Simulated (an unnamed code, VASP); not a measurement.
CdC2 in VASP and in the unnamed code

```
Cd C
1.0
     3.03639    0.00000    0.00000
    -1.51820    2.62959    0.00000
     0.00000    0.00000   15.00000
Cd C
1 2
Cartesian
  0.0000 0.0000 7.7874
  0.0000 1.7531 7.2126
  1.5182 0.8765 7.2126
```

Change from the starting cell: species swapped into a sheet of the MB2-top type.

Alike in both runs: task single point; functional PBE; k mesh 6 × 6 × 1; occupations gaussian, width 0.1 eV; no spin polarisation.

|  | VASP | unnamed code |
| --- | --- | --- |
| version | VASP 6.6.1 | unnamed code |
| potentials or method | VASP PAW PBE potentials, release 64 (Cd, C) | scalar-relativistic, plane waves, PAW |
| plane-wave cutoff (eV) | 520 | 420 |
| valence electrons in the cell | 20 | 28 |

VASP gave:

* gap on the k mesh at the Fermi level (eV): none
* rms of the force components (eV/Å): 5.425

Question: Which values does the unnamed code return?

Answer: gap on the k mesh at the Fermi level (eV): 0.09; rms of the force components (eV/Å): 4.953.

Atom by atom the forces differ by 0.471 eV/Å (rms over components). A gap of «none» marks a metal or a gap that the smearing closes. The two sets of potentials don't hold the same shells in valence. The unnamed code warned: «slab_cell_height_set».

Caveats: the k mesh is coarse (spacing up to 0.40 Å⁻¹), so the values aren't converged.

Time and hardware:

|  | VASP | unnamed code |
| --- | --- | --- |
| wall time | not given | 3.7 s |
| run on | 1 core | 1 thread |
| processor | Intel Xeon Platinum 8488C (Sapphire Rapids) | Arm Neoverse V1 |
| launch command | `mpirun -np 1 vasp_std > vasp.out` | `dft run input.yaml --threads 1 --pin off --max-ram 2048MiB --backend cpu --events-out ev --progress --plain --runs-dir out` |

Each run was timed once on a host shared with other jobs, which can slow it. A run may also have computed things that aren't shown. The unnamed code was a development build.
